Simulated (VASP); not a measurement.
# A VASP 6.6.1 single-point calculation on LaAs

INCAR

```
PREC = Accurate
ISIF = 2
IBRION = -1
ENCUT = 520
SIGMA = 0.01
EDIFF = 1E-7
ISMEAR = 0
ALGO = Damped
NELM = 78
LASPH = .TRUE.
LREAL = .FALSE.
GGA = PS
TIME = 0.4
NBANDS = 15
NSW = 0
LCHARG = .FALSE.
LWAVE = .FALSE.
```

KPOINTS

```
KPOINTS created by Atomic Simulation Environment
0
Gamma
6 6 6
0 0 0
```

POSCAR

```
La As
 1.0000000000000000
    -0.0000000000000000    3.4001315533467720    3.4001315533467720
     3.4001315533467720    0.0000000000000000    3.4001315533467720
     3.4001315533467720    3.4001315533467720    0.0000000000000000
 La  As
   1   1
Cartesian
  0.0000000000000000  0.0000000000000000 -0.0000000000000000
  1.7000657766733860  1.7000657766733860  1.7000657766733860
```

The recommended PBE PAW datasets give the neutral cell 16 valence electrons.

Command

```
mpirun -np 1 vasp_std
```

OSZICAR

```
N       E                     dE             d eps       ncg     rms           ort
DAV:   1     0.204125912529E+03    0.20413E+03   -0.59184E+03   240   0.146E+03
DAV:   2     0.721690301894E+02   -0.13196E+03   -0.10484E+03   240   0.253E+02
DAV:   3     0.161398925650E+02   -0.56029E+02   -0.52036E+02   240   0.167E+02
DAV:   4    -0.144782359304E+00   -0.16285E+02   -0.15276E+02   240   0.964E+01
DAV:   5    -0.548820389210E+01   -0.53434E+01   -0.51618E+01   240   0.531E+01
SDA:   6    -0.429513213432E+01    0.11931E+01   -0.59975E+01   240   0.150E+02   0.000E+00
DMP:   7    -0.738847900549E+01   -0.30933E+01   -0.24573E+01   240   0.536E+01   0.204E+01
DMP:   8    -0.900379825251E+01   -0.16153E+01   -0.12006E+01   240   0.226E+01   0.195E+01
DMP:   9    -0.986779195201E+01   -0.86399E+00   -0.78658E+00   240   0.147E+01   0.130E+01
DMP:  10    -0.105019067458E+02   -0.63411E+00   -0.61579E+00   240   0.109E+01   0.116E+01
...
DMP:  70    -0.123800540668E+02   -0.12211E-04   -0.12212E-04   240   0.193E-04   0.294E-04
DMP:  71    -0.123800656467E+02   -0.11580E-04   -0.12131E-04   240   0.199E-04   0.272E-04
DMP:  72    -0.123800767272E+02   -0.11080E-04   -0.11875E-04   240   0.202E-04   0.249E-04
DMP:  73    -0.123800874198E+02   -0.10693E-04   -0.11068E-04   240   0.187E-04   0.236E-04
DMP:  74    -0.123800976981E+02   -0.10278E-04   -0.99965E-05   240   0.160E-04   0.236E-04
DMP:  75    -0.123801074065E+02   -0.97084E-05   -0.92753E-05   240   0.143E-04   0.234E-04
DMP:  76    -0.123801165277E+02   -0.91212E-05   -0.88596E-05   240   0.136E-04   0.223E-04
DMP:  77    -0.123801252114E+02   -0.86838E-05   -0.84531E-05   240   0.131E-04   0.211E-04
DMP:  78    -0.123801335140E+02   -0.83026E-05   -0.80947E-05   240   0.125E-04   0.202E-04
   1 F= -.12380134E+02 E0= -.12380134E+02  d E =-.957817E-32
```

Standard output (part)

```
POSCAR found type information on POSCAR LaAs
 POSCAR found :  2 types and       2 ions
 LDA part: xc-table for (Slater+PW92), standard interpolation
 POSCAR, INCAR and KPOINTS ok, starting setup
 WAVECAR not read
 entering main loop
 final diagonalization occupied
|     The electronic self-consistency was not achieved in the given           |
|     number of steps (NELM). The forces and other quantities evaluated       |
|     might not be reliable so examine the results carefully. If you find     |
|     spurious results, we suggest increasing NELM, if you were close to      |
|     convergence or switching to a different ALGO or adjusting the           |
|     density mixing parameters otherwise.                                    |
```

It didn't converge.

The run took about 1.8 min on one core of a shared host (Intel Xeon Platinum 8488C) and held 0.23 GiB at most.
